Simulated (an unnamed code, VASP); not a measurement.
**Two plane-wave programs on GaB4**

```
Ga B
1.0
     3.00175    0.00000    0.00000
    -1.50087    2.59959    0.00000
     0.00000    0.00000   30.00066
Ga B
1 4
Direct
  0.00000 0.00000 0.29999
  0.33333 0.66667 0.24345
  0.66667 0.33333 0.24345
  0.33333 0.66667 0.35654
  0.66667 0.33333 0.35654
```

Change from the starting cell: species swapped into a sheet of the MB2-sandwich type.

Alike in both runs: functional PBE; k mesh 12 × 12 × 1; occupations gaussian, width 0.1 eV; no spin polarisation.

The unnamed code relaxed the structure, and its values are those at the end. VASP's run is a single point on that final structure, the one shown.

|  | VASP | unnamed code |
| --- | --- | --- |
| version | VASP 6.6.1 | unnamed code |
| potentials or method | VASP PAW PBE potentials, release 64 (Ga_d, B) | scalar-relativistic, plane waves, PAW |
| plane-wave cutoff (eV) | 520 | 420 |
| valence electrons in the cell | 25 | 25 |

```tsv
	VASP	unnamed code	unnamed code less VASP
gap on the k mesh at the Fermi level (eV)	none	none	-
rms of the force components (eV/Å)	0.004	0.000	-0.0041
```

A gap of «none» marks a metal or a gap that the smearing closes. With one functional, cell and mesh, what is left measures potentials, basis and numerics. The unnamed code warned: «xc_potential_rough_in_thin_density».

How long it took:

- unnamed code: 61 s of wall time on 1 thread of an AMD EPYC 7R43 (Zen 3), started by `dft run input.yaml --threads 1 --pin off --max-ram 2048MiB --backend cpu --events-out ev --progress --plain --runs-dir out`.

Each time is that of a single run on a shared host, so it is rough. The unnamed code's time covers its whole relaxation, of 6 steps. The unnamed code was a development build. These times show the scale of the cost.
